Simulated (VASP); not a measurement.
All values below come from LDA (Ceperley-Alder, Perdew-Zunger), VASP's LDA PAW potentials (set 64) (plane waves; VASP).

A VASP calculation is set up with these files.

File POSCAR:
```
Ni3Fe
1.0
  3.4233932647   0.0000000000   0.0000000000
  0.0000000000   3.4233932647   0.0000000000
  0.0000000000   0.0000000000   3.4233932647
Fe Ni
1 3
Cart
  0.0000000000   0.0000000000   0.0000000000
  0.0000000000   1.7116966324   1.7116966324
  1.7116966324   0.0000000000   1.7116966324
  1.7116966324   1.7116966324   0.0000000000
```

KPOINTS:
```
Automatic mesh
0
Gamma
9 9 9
0 0 0
```

**INCAR**
```
SYSTEM = Ni3Fe
PREC = Accurate
ENCUT = 500
EDIFF = 1E-6
NELM = 100
ALGO = Normal
LREAL = .FALSE.
LASPH = .TRUE.
ISMEAR = 1
SIGMA = 0.1
LMAXMIX = 4
ISPIN = 2
MAGMOM = 2.7 0.6 0.6 0.6
LORBIT = 10
LWAVE = .FALSE.
LCHARG = .FALSE.
IBRION = 2
ISIF = 3
NSW = 40
EDIFFG = -0.02
PSTRESS = 50
```

POTCAR, in this order: Fe Ni (LDA.64 set). Program: vasp_std.

### Question
Estimate the energy per atom (σ→0), cell moment, band gap (on the k-mesh).

### Answer

```json
{
  "energy per atom (σ→0)": "-7.296 eV/atom",
  "cell_moment": "4.42 μB",
  "band gap (on the k-mesh)": "none (metal, semimetal or under 0.01 eV)"
}
```

### OSZICAR
```
...
DAV:  10    -0.291898320171E+02    0.31080E-01   -0.64613E-02  4517   0.703E+00    0.131E+00
DAV:  11    -0.291846965877E+02    0.51354E-02   -0.17992E-02  5621   0.195E+00    0.595E-01
DAV:  12    -0.291847164080E+02   -0.19820E-04   -0.25762E-03  4728   0.888E-01    0.196E-01
DAV:  13    -0.291846859862E+02    0.30422E-04   -0.32190E-04  4612   0.347E-01    0.918E-02
DAV:  14    -0.291846733767E+02    0.12610E-04   -0.14035E-04  4910   0.254E-01    0.473E-02
DAV:  15    -0.291846678950E+02    0.54817E-05   -0.22822E-05  5051   0.793E-02    0.181E-02
DAV:  16    -0.291846678436E+02    0.51400E-07   -0.36285E-06  2684   0.502E-02
   1 F= -.27932594E+02 E0= -.27933134E+02  d E =-.279326E+02  mag=     4.4193
```

The compound is Ni3Fe in the L1_2 structure. It was relaxed first under an external pressure of 5 GPa. With PSTRESS set, F and E0 in the last line of OSZICAR include the pressure–volume term; the energy per atom above leaves it out.
